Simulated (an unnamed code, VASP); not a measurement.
**One calculation of BeBr2, two programs**

The input POSCAR:

```
BeBr2
1.0
    3.3121071200      0.0000000000      0.0000000000
   -1.6560535600      3.0183825171      0.0000000000
    0.0000000000      0.0000000000      6.0996845645
Be Br
1 2
Direct
    0.0000000000      0.0000000000      0.0000000000
    0.3416656763      0.6833313527      0.2265689137
    0.6583343237      0.3166686473      0.7734310863
```

The input INCAR.step1:

```
PREC     = Accurate       # precision mode
ENCUT    = 520            # plane-wave cutoff, eV
ISMEAR   = 0              # smearing method
SIGMA    = 0.01           # smearing width, eV
LREAL    = F              # projectors in reciprocal space
LASPH    = T              # aspherical terms in the spheres
NELM     = 100            # most SCF steps
NBANDS   = 15             # bands
GGA      = PE             # functional
ALGO     = Normal         # electronic algorithm
EDIFF    = 1E-4           # SCF threshold, eV
LWAVE    = T              # write WAVECAR
LCHARG   = F              # write CHGCAR
```

Contents of INCAR.step2:

```
PREC     = Accurate       # precision mode
ENCUT    = 520            # plane-wave cutoff, eV
EDIFF    = 1E-6           # SCF threshold, eV
ISMEAR   = 0              # smearing method
SIGMA    = 0.01           # smearing width, eV
LREAL    = F              # projectors in reciprocal space
LASPH    = T              # aspherical terms in the spheres
NELM     = 100            # most SCF steps
ALGO     = Normal         # electronic algorithm
ISIF     = 2              # what is computed and relaxed
LWAVE    = F              # write WAVECAR
LCHARG   = T              # write CHGCAR
METAGGA  = R2SCAN         # meta-GGA
LMIXTAU  = T            
LELF     = T              # ELF
LVHAR    = T            
NBANDS   = 15             # bands
ISTART   = 1
```

KPOINTS

```
Automatic mesh
0
Gamma
  12 12 4
```

Input for the unnamed code:

```yaml
crystal:
  lattice:
    - [3.31210712, 0.0, 0.0]
    - [-1.65605356, 3.0183825171, 0.0]
    - [0.0, 0.0, 6.0996845645]
  atoms:
    - { symbol: Be, position: [0.0, 0.0, 0.0] }
    - { symbol: Br, position: [0.3416656763, 0.6833313527, 0.2265689137] }
    - { symbol: Br, position: [0.6583343237, 0.3166686473, 0.7734310863] }
kpoints:
  mp_grid: { grid: [12, 12, 4] }
  band_path:
    path:
      - [0.0, 0.0, 0.0]
      - [0.5, 0.0, 0.0]
      - [0.3333333333, 0.3333333333, 0.0]
      - [0.0, 0.0, 0.5]
      - [0.5, 0.0, 0.5]
      - [0.3333333333, 0.3333333333, 0.5]
      - [0.15, 0.0, 0.0]
      - [0.5, 0.0, 0.3]
      - [0.5, 0.0, 0.2]
    npoints: 1
hamiltonian:
  xc: r2scan
scf:
  occupations: { method: fixed }
  n_extra_bands: 4
output:
  forces: true
  stress: true
  eigenvalues: true
```

Change from the starting cell: uniaxial_x strain -5.0%.

Alike in both runs: task single point; functional r2SCAN; k mesh 12 × 12 × 4; no spin polarisation.

```csv
,VASP,unnamed code
version,VASP 6.6.1,unnamed code
potentials or method,"VASP PAW PBE potentials, release 64 (Be, Br)","plane waves, PAW"
plane-wave cutoff (eV),520,500
occupations,"gaussian, width 0.01 eV",fixed
valence electrons in the cell,16,16
```

The unnamed code gave:

| Property | Result |
| --- | --- |
| gap on the k mesh at the Fermi level (eV) | 4.53 |
| pressure (GPa) | 3.9 |
| traceless stress, the component that is largest in VASP (GPa) | 3.24 |
| rms of the force components (eV/Å) | 0.017 |

Problem. Estimate VASP's values.

Solution. gap on the k mesh at the Fermi level (eV): 4.54; pressure (GPa): 3.9; traceless stress, the component that is largest in VASP (GPa): 3.20; rms of the force components (eV/Å): 0.019.

VASP's potentials were made for PBE, not for r2SCAN. Atom by atom the forces differ by 0.003 eV/Å (rms over components).
